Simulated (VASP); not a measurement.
# LuBi2ClO4 (P4/mmm) in VASP: single point with r2SCAN

Aim: the single point of LuBi2ClO4 with r2SCAN.

Program: VASP 6.6.1. These are calculated values, not measurements. Logs are shortened: lines on timing, memory, paths and dates and some standing lists are left out, and cuts for length are marked.

## Step 1: Starting point

Symmetry: P4/mmm, No. 123, tetragonal system. The conventional cell has a = 3.846 Å, b = 3.846 Å, c = 9.131 Å, α = 90.00°, β = 90.00°, γ = 90.00°. Around Lu (site symmetry 4/mmm) lie 8 O at 2.34 Å. Around Bi (site symmetry 4mm) lie 4 O at 2.23 Å. Around O (site symmetry 2mm) lie 2 Bi at 2.23 Å and 2 Lu at 2.34 Å. Around Cl (site symmetry 4/mmm) lie 8 Bi at 3.43 Å and 8 O at 3.76 Å and 4 Cl at 3.85 Å.

The cell was built by a generator and needn't be a form met in nature.

## Step 2: Single point, r2SCAN

The input, POSCAR:

```
LuBi2ClO4
1.0
    3.8455790000      0.0000000000      0.0000000000
    0.0000000000      3.8455790000      0.0000000000
    0.0000000000      0.0000000000      9.1313470000
Lu Bi O Cl
1 2 4 1
Direct
    0.0000000000      0.0000000000      0.0000000000
    0.5000000000      0.5000000000      0.7293000000
    0.5000000000      0.5000000000      0.2707000000
    0.5000000000      0.0000000000      0.8540000000
    0.0000000000      0.5000000000      0.8540000000
    0.5000000000      0.0000000000      0.1460000000
    0.0000000000      0.5000000000      0.1460000000
    0.0000000000      0.0000000000      0.5000000000
```

The input, INCAR.step1:

```
SYSTEM = LuBi2ClO4
  ALGO = Normal
  EDIFF = 1E-4
  ENCUT = 520
  GGA = PE
  ISMEAR = -1
  LASPH = .True.
  LCHARG = .False.
  LREAL = .False.
  LWAVE = .True.
  NBANDS = 53
  NELM = 60
  PREC = Accurate
  SIGMA = 0.1
```

The input, INCAR.step2:

```
SYSTEM = LuBi2ClO4
  ALGO = Normal
  EDIFF = 1E-7
  ENCUT = 520
  ISIF = 2
  ISMEAR = -1
  ISTART = 1
  LASPH = .True.
  LCHARG = .False.
  LMIXTAU = .True.
  LREAL = .False.
  LWAVE = .False.
  METAGGA = R2SCAN
  NBANDS = 53
  NELM = 60
  PREC = Accurate
  SIGMA = 0.1
```

The input, KPOINTS:

```
k-points
0
Gamma
  7 7 3
  0 0 0
```

Potentials or basis: VASP PAW PBE potentials, release 64 (Lu, Bi_d, O, Cl).

Started as:

```
$ cat potpaw_PBE.64/Lu/POTCAR potpaw_PBE.64/Bi_d/POTCAR potpaw_PBE.64/O/POTCAR potpaw_PBE.64/Cl/POTCAR > POTCAR
$ cp INCAR.step1 INCAR
$ mpirun -np 1 vasp_std > vasp.out
$ cp INCAR.step2 INCAR
$ mpirun -np 1 vasp_std > vasp.out
```

OUTCAR:

```text
SYSTEM = LuBi2ClO4
   EDIFF = 1E-7
   ENCUT = 520
   ISIF = 2
   ISMEAR = -1
   ISTART = 1
   LASPH = .True.
   LREAL = .False.
   METAGGA = R2SCAN
   NELM = 60
   PREC = Accurate

 ion  position               nearest neighbor table
   1  0.000  0.000  0.000-   4 2.34   5 2.34   6 2.34   7 2.34   5 2.34   7 2.34   4 2.34   6 2.34
                             2 3.67   3 3.67   2 3.67   3 3.67   2 3.67   3 3.67   2 3.67   3 3.67
   2  0.500  0.500  0.729-   4 2.23   5 2.23   4 2.23   5 2.23   1 3.67   1 3.67   1 3.67   1 3.67

   3  0.500  0.500  0.271-   6 2.23   7 2.23   6 2.23   7 2.23   1 3.67   1 3.67   1 3.67   1 3.67

   4  0.500  0.000  0.854-   2 2.23   2 2.23   1 2.34   1 2.34
   5  0.000  0.500  0.854-   2 2.23   2 2.23   1 2.34   1 2.34
   6  0.500  0.000  0.146-   3 2.23   3 2.23   1 2.34   1 2.34
   7  0.000  0.500  0.146-   3 2.23   3 2.23   1 2.34   1 2.34
   8  0.000  0.000  0.500-

  LATTYP: Found a simple tetragonal cell.
 ALAT       =     3.8455790000
 C/A-ratio  =     2.3745051135

  Lattice vectors:

 A1 = (   3.8455790000,   0.0000000000,   0.0000000000)
 A2 = (   0.0000000000,   3.8455790000,   0.0000000000)
 A3 = (   0.0000000000,   0.0000000000,   9.1313470000)

Analysis of symmetry for initial positions (statically):
=====================================================================
 Subroutine PRICEL returns:
 Original cell was already a primitive cell.

 Routine SETGRP: Setting up the symmetry group for a
 simple tetragonal supercell.

 Subroutine GETGRP returns: Found 16 space group operations
 (whereof 16 operations were pure point group operations)
 out of a pool of 16 trial point group operations.

The static configuration has the point symmetry D_4h.

Analysis of symmetry for dynamics (positions and initial velocities):
=====================================================================
 Subroutine PRICEL returns:
 Original cell was already a primitive cell.

 Routine SETGRP: Setting up the symmetry group for a
 simple tetragonal supercell.

 Subroutine GETGRP returns: Found 16 space group operations
 (whereof 16 operations were pure point group operations)
 out of a pool of 16 trial point group operations.

The dynamic configuration has the point symmetry D_4h.

 Subroutine INISYM returns: Found 16 space group operations
 (whereof 16 operations are pure point group operations),
 and found     1 'primitive' translations

----------------------------------------------------------------------------------------

                                     Primitive cell

  volume of cell :     135.0387

  direct lattice vectors                    reciprocal lattice vectors
     3.845579000  0.000000000  0.000000000     0.260038865  0.000000000  0.000000000
     0.000000000  3.845579000  0.000000000     0.000000000  0.260038865  0.000000000
     0.000000000  0.000000000  9.131347000     0.000000000  0.000000000  0.109512868

  length of vectors
     3.845579000  3.845579000  9.131347000     0.260038865  0.260038865  0.109512868

  position of ions in fractional coordinates (direct lattice)
     0.000000000  0.000000000  0.000000000
     0.500000000  0.500000000  0.729300000
     0.500000000  0.500000000  0.270700000
     0.500000000  0.000000000  0.854000000
     0.000000000  0.500000000  0.854000000
     0.500000000  0.000000000  0.146000000
     0.000000000  0.500000000  0.146000000
     0.000000000  0.000000000  0.500000000

  ion indices of the primitive-cell ions
   primitive index   ion index
                 1           1
                 2           2
                 3           3
                 4           4
                 5           5
                 6           6
                 7           7
                 8           8

----------------------------------------------------------------------------------------

 KPOINTS: k-points

Automatic generation of k-mesh.
 Grid dimensions read from file:
 generate k-points for:    7    7    3

 Generating k-lattice:

  Cartesian coordinates                     Fractional coordinates (reciprocal lattice)
     0.037148409  0.000000000  0.000000000     0.142857143  0.000000000  0.000000000
     0.000000000  0.037148409  0.000000000     0.000000000  0.142857143  0.000000000
     0.000000000  0.000000000  0.036504289     0.000000000  0.000000000  0.333333333

  Length of vectors
     0.037148409  0.037148409  0.036504289

  Shift w.r.t. Gamma in fractional coordinates (k-lattice)
     0.000000000  0.000000000  0.000000000

 Subroutine IBZKPT returns following result:
 ===========================================

 Found     20 irreducible k-points:

 Following reciprocal coordinates:
            Coordinates               Weight
  0.000000  0.000000  0.000000      1.000000
  0.142857  0.000000  0.000000      4.000000
  0.285714  0.000000  0.000000      4.000000
  0.428571  0.000000  0.000000      4.000000
  0.142857  0.142857  0.000000      4.000000
  0.285714  0.142857  0.000000      8.000000
[... 12 lines left out ...]
  0.428571  0.285714  0.333333     16.000000
  0.428571  0.428571  0.333333      8.000000
   k-points           NKPTS =     20   k-points in BZ     NKDIM =     20   number of bands    NBANDS=     53
   number of dos      NEDOS =    301   number of ions     NIONS =      8
   total plane-waves  NPLWV =  63000
   dimension x,y,z NGX =    30 NGY =   30 NGZ =   70
   dimension x,y,z NGXF=    60 NGYF=   60 NGZF=  140
   ions per type =               1   2   4   1
   NGX,Y,Z   is equivalent  to a cutoff of  12.97, 12.97, 12.74 a.u.
   NGXF,Y,Z  is equivalent  to a cutoff of  25.94, 25.94, 25.49 a.u.
 SYSTEM =  LuBi2ClO4
   PREC   = accura    normal or accurate (medium, high low for compatibility)
   ISTART =      1    job   : 0-new  1-cont  2-samecut
   ICHARG =      0    charge: 1-file 2-atom 10-const
   ISPIN  =      1    spin polarized calculation?
   LNONCOLLINEAR =      F non collinear calculations
   LSORBIT =      F    spin-orbit coupling
   LASPH  =      T    aspherical Exc in radial PAW
   ENCUT  =  520.0 eV  38.22 Ry    6.18 a.u.   7.15  7.15 16.98*2*pi/ulx,y,z
   NELM   =     60;   NELMIN=  2; NELMDL=  0     # of ELM steps
   EDIFF  = 0.1E-06   stopping-criterion for ELM
   LREAL  =      F    real-space projection
   EDIFFG = 0.1E-05   stopping-criterion for IOM
   NSW    =      0    number of steps for IOM
   IBRION =     -1    ionic relax: 0-MD 1-quasi-New 2-CG
   NFREE  =      0    steps in history (QN), initial steepest desc. (CG)
   ISIF   =      2    stress and relaxation
   ISYM   =      2    0-nonsym 1-usesym 2-fastsym
   POTIM  = 0.5000    time-step for ionic-motion
   TEBEG  =    0.0;   TEEND  =   0.0 temperature during run
   PSTRESS=    0.0 pullay stress
   NELECT =      86.0000    total number of electrons
   NUPDOWN=      -1.0000    fix difference up-down
   EMIN   =  10.00;   EMAX   =-10.00  energy-range for DOS
   EFERMI =   0.00;   METHOD = LEGACY
   ISMEAR =    -1;   SIGMA  =   0.10  broadening in eV -4-tet -1-fermi 0-gaus
   EFERMI_NEDOS =   21; number of points for ismear=-14 and -15
   IALGO  =     38    algorithm
   IMIX   =      4    mixing-type and parameters
     AMIX     =   0.40;   BMIX     =  1.00
     AMIX_MAG =   1.60;   BMIX_MAG =  1.00
  volume/ion in A,a.u.               =      16.88       113.91
  Fermi-wavevector in a.u.,A,eV,Ry     =   1.408494  2.661667 26.991975  1.983854
  Thomas-Fermi vector in A             =   2.530646
   LORBIT       =      0    0 simple, 1 ext, 2 COOP (PROOUT), +10 PAW based schemes
   METAGGA = R2SCAN    functional components
   LHFCALC =     F    Hartree Fock is set to
   AEXX    =    0.0000 exact exchange contribution
   IVDW    =     0    specifies the selected vdW correction
   LEPSILON=     F    determine dielectric tensor
   LRPA    =     F    only Hartree local field effects (RPA)
 non-spin polarized calculation
  energy-cutoff  :      520.00
  volume of cell :      135.04
 maximum number of plane-waves:      3650
 NGX is ok and might be reduce to    30
   NGX = 15   NGY = 15   NGZ = 33

 number of electron      86.0000018 magnetization

 Free energy of the ion-electron system (eV)
  ---------------------------------------------------
  ext. energy  EPLUGINS =         0.00000000
  ---------------------------------------------------
  free energy    TOTEN  =      -202.68947539 eV

  energy without entropy =     -202.68946692  energy(sigma->0) =     -202.68947115

 E-fermi :   4.9225     XC(G=0): -11.1207

 val. band max:        3.7720522114   @ k =   0.4286   0.4286   0.3333
 cond. band min:       5.7487975059   @ k =   0.0000   0.0000   0.0000
 fundamental gap:      1.9767452945
 Fermi energy:         4.9224697089

 k-point     1 :       0.0000    0.0000    0.0000
  band No.  band energies     occupation
      1     -51.2510      2.00000
      2     -21.4955      2.00000
      3     -21.2977      2.00000
      4     -21.2977      2.00000
      5     -18.9906      2.00000
      6     -18.9839      2.00000
[... 45 lines left out ...]
     52      11.9308      0.00000
     53      12.1867      0.00000

 k-point     2 :       0.1429    0.0000    0.0000
  band No.  band energies     occupation
      1     -51.2504      2.00000
      2     -21.4798      2.00000
      3     -21.3526      2.00000
      4     -21.2958      2.00000
      5     -18.9731      2.00000
      6     -18.9696      2.00000
[... 45 lines left out ...]
     52      12.3007      0.00000
     53      12.8416      0.00000

 k-point     3 :       0.2857    0.0000    0.0000
  band No.  band energies     occupation
      1     -51.2491      2.00000
      2     -21.4713      2.00000
      3     -21.4439      2.00000
      4     -21.2915      2.00000
      5     -18.9377      2.00000
      6     -18.9362      2.00000
[... 45 lines left out ...]
     52      12.8390      0.00000
     53      13.1226      0.00000
[... 841 lines left out ...]
 k-point    19 :       0.4286    0.2857    0.3333
  band No.  band energies     occupation
      1     -51.2461      2.00000
      2     -21.5549      2.00000
      3     -21.4608      2.00000
      4     -21.3616      2.00000
      5     -18.8982      2.00000
      6     -18.8858      2.00000
[... 45 lines left out ...]
     52      12.9182      0.00000
     53      13.3637      0.00000

 k-point    20 :       0.4286    0.4286    0.3333
  band No.  band energies     occupation
      1     -51.2451      2.00000
      2     -21.5513      2.00000
      3     -21.5506      2.00000
      4     -21.3313      2.00000
      5     -18.9011      2.00000
      6     -18.8932      2.00000
[... 45 lines left out ...]
     52      12.7062      0.00000
     53      13.1975      0.00000

------------------------ aborting loop because EDIFF is reached ----------------------------------------

  FORCE on cell =-STRESS in cart. coord.  units (eV):
  Direction    XX          YY          ZZ          XY          YZ          ZX
  --------------------------------------------------------------------------------------
  -------------------------------------------------------------------------------------
  Total       -0.9590278     -0.9590278     -0.8939139      0.0000000      0.0000000     -0.0000000
  in kB      -11.3784590    -11.3784590    -10.6059105      0.0000000      0.0000000     -0.0000000
  external PRESSURE =     -11.1209428 kB  Pullay stress =       0.0000000 kB

 VOLUME and BASIS-vectors are now :
 -----------------------------------------------------------------------------
  energy-cutoff  :      520.00
  volume of cell :      135.04
      direct lattice vectors                 reciprocal lattice vectors
     3.845579000  0.000000000  0.000000000     0.260038865  0.000000000  0.000000000
     0.000000000  3.845579000  0.000000000     0.000000000  0.260038865  0.000000000
     0.000000000  0.000000000  9.131347000     0.000000000  0.000000000  0.109512868

 POSITION                                       TOTAL-FORCE (eV/Angst)
 -----------------------------------------------------------------------------------
      0.00000      0.00000      0.00000         0.000000     -0.000000     -0.000000
      1.92279      1.92279      6.65949         0.000000      0.000000      0.089970
      1.92279      1.92279      2.47186        -0.000000      0.000000     -0.089970
      1.92279      0.00000      7.79817         0.000000     -0.000000     -0.270027
      0.00000      1.92279      7.79817         0.000000     -0.000000     -0.270027
      1.92279      0.00000      1.33318         0.000000     -0.000000      0.270027
      0.00000      1.92279      1.33318         0.000000     -0.000000      0.270027
      0.00000      0.00000      4.56567         0.000000     -0.000000     -0.000000
 -----------------------------------------------------------------------------------
    total drift:                                0.000000      0.000000      0.000000

  FREE ENERGIE OF THE ION-ELECTRON SYSTEM (eV)
  ---------------------------------------------------
  free  energy   TOTEN  =      -202.6894753878 eV

  energy  without entropy=     -202.6894669171  energy(sigma->0) =     -202.68947115
```

It took 8 min on 1 thread of AMD EPYC 9R14 (Zen 4), shared host; peak memory 0.32 GiB.

Results:

| Quantity | Value |
| --- | --- |
| Free energy | -202.6895 eV |
| Pressure | -1.1 GPa |
| Largest force | 0.270 eV/Å |
| Band gap on the k mesh | 1.98 eV, indirect (least direct gap 2.10 eV) |

Forces on the atoms (eV/Å):
```
Lu   0.000  0.000  0.000
Bi   0.000  0.000  0.090
Bi   0.000  0.000 -0.090
O    0.000  0.000 -0.270
O    0.000  0.000 -0.270
O    0.000  0.000  0.270
O    0.000  0.000  0.270
Cl   0.000  0.000  0.000
```

Caveat: the PAW data sets were made with another functional, which shifts forces and pressure a little; spin-orbit coupling is left out, which as a rule narrows the gap of such compounds by several tenths of an eV; an odd mesh through Γ misses points on the zone boundary, where band edges often lie. r2SCAN opens gaps a little over a GGA but as a rule still falls short of measured ones.
